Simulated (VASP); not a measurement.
# LuN (zincblende): one PBEsol relaxation of cell and atoms in two programs

Start cell

```
Lu N
1.0
     0.00000    2.56685    2.56685
     2.56685    0.00000    2.56685
     2.56685    2.56685    0.00000
Lu N
1 1
Direct
  0.00000 0.00000 0.00000
  0.25000 0.25000 0.25000
```

Datasets and cutoffs are each program's own. VASP's cell holds 14 valence electrons and the unnamed code's 30.

Cutoffs: 600 eV in VASP, 420 eV in the unnamed code. k meshes: 8×8×8 and 8×8×8.

|  | VASP | unnamed code |
| --- | --- | --- |
| relaxed cell vector lengths | 3.586, 3.586, 3.586 Å | 3.587, 3.587, 3.587 Å |
| relaxed cell volume | 32.61 Å³ | 32.62 Å³ |

The PBEsol relaxation behind this (2 atoms in its input) needed 9.6 s of wall time on one MPI rank of Intel Xeon 6975P-C. The command was `mpirun -np 1 vasp_std`. The host was shared, so the time is rough.
